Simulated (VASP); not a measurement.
The input files of a VASP run:

### INCAR
```
ISIF=2
LASPH=T
GGA=PE
ENCUT=480   # plane-wave cut-off (eV)
EDIFF=1E-7   # SCF stop (eV)
NELM=100
ALGO=Normal
LCHARG=F
PREC=Accurate
LMAXMIX=4
LWAVE=F
SYSTEM=Mo
SIGMA=0.1   # width (eV)
LREAL=F   # projection in real space or not
ISMEAR=1   # Methfessel-Paxton
```

**KPOINTS**
```
Automatic mesh
0
Gamma
16 16 16
0 0 0
```

**POSCAR**
```
Mo
1
   -1.5800013705     1.5721013637     1.5721013637
    1.5800013705    -1.5879013774     1.5879013774
    1.5800013705     1.5879013774    -1.5879013774
Mo
1
Direct
  0.0000000000   0.0000000000   0.0000000000
```

POTCAR, in this order: Mo_sv (PBE.64 set). Program: vasp_std.

**Question.** Write an equivalent input for Quantum ESPRESSO's pw.x.

**Answer.** One equivalent input (not run):
```
&CONTROL
  calculation = 'scf'
  pseudo_dir = './pseudo'
  outdir = './out'
  tprnfor = .true.
  tstress = .true.
/
&SYSTEM
  ibrav = 0
  nat = 1
  ntyp = 1
  ecutwfc = 80
  occupations = 'smearing'
  smearing = 'methfessel-paxton'
  degauss = 0.00735
  input_dft = 'pbe'
/
&ELECTRONS
  conv_thr = 7.3e-09
  electron_maxstep = 100
/
ATOMIC_SPECIES
  Mo 95.950 Mo.upf
CELL_PARAMETERS angstrom
    -1.5800014    1.5721014    1.5721014
     1.5800014   -1.5879014    1.5879014
     1.5800014    1.5879014   -1.5879014
ATOMIC_POSITIONS crystal
  Mo   0.0000000  0.0000000  0.0000000
K_POINTS automatic
  16 16 16 0 0 0
```
What does not carry over: the potentials are each code's own (VASP's PAW set, PseudoDojo norm-conserving files in pw.x), so ENCUT and ecutwfc are chosen apart and not converted; conv_thr bounds pw.x's estimated SCF error, while EDIFF bounds the energy change between steps.

The compound is Mo in the bcc structure. This cell was strained or had an atom moved on purpose.
